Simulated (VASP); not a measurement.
# Mg3Sb2 (space group P-3m1): computed properties

The numbers are results of PBEsol GGA, VASP's PBE PAW potentials (set 64) (plane waves; VASP), not measurements.

```json
{
  "space_group": "P-3m1 (164)",
  "cell": "a = 4.560 Å, b = 4.560 Å, c = 7.171 Å, α = 90.00°, β = 90.00°, γ = 120.00°",
  "volume_per_atom": "25.83 Å³/atom",
  "band gap (over mesh and band path)": "0.17 eV",
  "smallest direct gap (over mesh and band path)": "1.07 eV",
  "band_edge_character": "indirect, Γ to K",
  "density": "4.07 g/cm³"
}
```

```cif
data_Mg3Sb2
_chemical_formula_sum 'Mg3 Sb2'
_space_group_name_H-M_alt 'P-3m1'
_space_group_IT_number 164
_space_group_name_Hall '-P 3 2"'
_cell_length_a 4.55995
_cell_length_b 4.55995
_cell_length_c 7.17129
_cell_angle_alpha 90.000
_cell_angle_beta 90.000
_cell_angle_gamma 120.000
loop_
_atom_site_label
_atom_site_type_symbol
_atom_site_symmetry_multiplicity
_atom_site_Wyckoff_symbol
_atom_site_fract_x
_atom_site_fract_y
_atom_site_fract_z
_atom_site_occupancy
Mg1 Mg 1 a 0.00000 0.00000 0.00000 1
Mg2 Mg 2 d 0.66667 0.33333 0.36716 1
Sb1 Sb 2 d 0.33333 0.66667 0.22411 1
```

Unless said otherwise, spin-orbit coupling is left out, though it shifts the bands of the heavy elements here.

The structure comes from a measured Mg3Sb2 entry (P-3m1) of the Crystallography Open Database, whose conditions weren't checked. It was relaxed first. Symmetry was kept, so distortions that lower it aren't found.
